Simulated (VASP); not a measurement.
Level of theory: PBEsol GGA, VASP's PBE PAW potentials (set 64) (plane waves; VASP).

Input for VASP

KPOINTS:
```
k-points along high-symmetry lines
15
Line-mode
Reciprocal
  0.000000   0.000000   0.000000 ! GAMMA
  0.500000   0.000000   0.500000 ! X

  0.500000   0.000000   0.500000 ! X
  0.625000   0.250000   0.625000 ! U

  0.375000   0.375000   0.750000 ! K
  0.000000   0.000000   0.000000 ! GAMMA

  0.000000   0.000000   0.000000 ! GAMMA
  0.500000   0.500000   0.500000 ! L

  0.500000   0.500000   0.500000 ! L
  0.500000   0.250000   0.750000 ! W

  0.500000   0.250000   0.750000 ! W
  0.500000   0.000000   0.500000 ! X
```

**INCAR**
```
# general
SYSTEM   =  Ge
PREC     =  Accurate
ENCUT    =  400
LREAL    =  .FALSE.
LASPH    =  .TRUE.
ICHARG   =  11

# electronic loop
EDIFF    =  1E-7
NELM     =  100
ALGO     =  Normal
LMAXMIX  =  4

# smearing
ISMEAR   =  0
SIGMA    =  0.05

# functional
GGA      =  PS

# output
LWAVE    =  .FALSE.
LCHARG   =  .FALSE.
LORBIT   =  11
```

### POSCAR
```
Ge
4.0049780
  0.0000000000   0.7071067820   0.7071067820
  0.7071067820   0.0000000000   0.7071067820
  0.7071067820   0.7071067820   0.0000000000
Ge
2
Direct
  0.0000000000   0.0000000000   0.0000000000
  0.2500000000   0.2500000000   0.2500000000
```

POTCAR, in this order: Ge_d (PBE.64 set). Program: vasp_std. Read from the step before: CHGCAR.

Output

**OSZICAR**
```
       N       E                     dE             d eps       ncg     rms          rms(c)
DAV:   1     0.150049849460E+03    0.15005E+03   -0.13621E+04  3340   0.371E+03
DAV:   2     0.108448294877E+02   -0.13921E+03   -0.13712E+03  3250   0.482E+02
DAV:   3    -0.742192086482E+01   -0.18267E+02   -0.17956E+02  3554   0.137E+02
DAV:   4    -0.798870864414E+01   -0.56679E+00   -0.55915E+00  3600   0.273E+01
DAV:   5    -0.799996785526E+01   -0.11259E-01   -0.11221E-01  3588   0.376E+00
DAV:   6    -0.800035663839E+01   -0.38878E-03   -0.38868E-03  3708   0.593E-01
DAV:   7    -0.800037388527E+01   -0.17247E-04   -0.17247E-04  3960   0.113E-01
DAV:   8    -0.800037449820E+01   -0.61293E-06   -0.61285E-06  3754   0.178E-02
DAV:   9    -0.800037452563E+01   -0.27430E-07   -0.27346E-07  2830   0.359E-03
   1 F= -.80003745E+01 E0= -.79988314E+01  d E =-.308620E-02
```

OUTCAR:
```
 val. band max:        4.8283113796   @ k =   0.0000   0.0000   0.0000

 cond. band min:       4.9416870386   @ k =   0.5000   0.5000   0.5000



 k-point     1 :       0.0000    0.0000    0.0000
  band No.  band energies     occupation
      1     -19.9235      2.00000
      2     -19.9235      2.00000
      3     -19.9235      2.00000
      4     -19.8876      2.00000
      5     -19.8876      2.00000
      6     -19.6775      2.00000
      7     -19.6775      2.00000
      8     -19.6775      2.00000
      9     -19.6637      2.00000
     10     -19.6637      2.00000
     11      -7.9433      2.00000
     12       4.7925      1.88695
     13       4.8283      1.43283
     14       4.8283      1.43259
     15       4.8283      1.43259
     16       7.3597      0.00000
     17       7.3597      0.00000
     18       7.3597      0.00000

 k-point     2 :       0.0357    0.0000    0.0357
  band No.  band energies     occupation
      1     -19.9246      2.00000
      2     -19.9240      2.00000
      3     -19.9240      2.00000
      4     -19.8869      2.00000
      5     -19.8851      2.00000
      6     -19.6827      2.00000
      7     -19.6767      2.00000
      8     -19.6767      2.00000
      9     -19.6644      2.00000
     10     -19.6601      2.00000
     11      -7.9225      2.00000
     12       4.1243      2.00000
     13       4.7250      1.99952
     14       4.7250      1.99952
     15       5.4894      0.00000
     16       7.2858      0.00000
     17       7.4893      0.00000
     18       7.4893      0.00000

 k-point     3 :       0.0714    0.0000    0.0714
  band No.  band energies     occupation
      1     -19.9272      2.00000
      2     -19.9254      2.00000
      3     -19.9254      2.00000
      4     -19.8846      2.00000
      5     -19.8783      2.00000
      6     -19.6928      2.00000
      7     -19.6744      2.00000
      8     -19.6744      2.00000
      9     -19.6664      2.00000
     10     -19.6547      2.00000
...
```

The density is held fixed in this step, so its total energy and stress have no physical meaning.

The compound is Ge in the diamond structure. It was relaxed first. The band edges printed at the top of the OUTCAR don't mark a gap: bands 13 to 15 are degenerate at Γ and partly filled, so PBEsol without spin–orbit coupling makes Ge gapless here, while real germanium is a semiconductor.
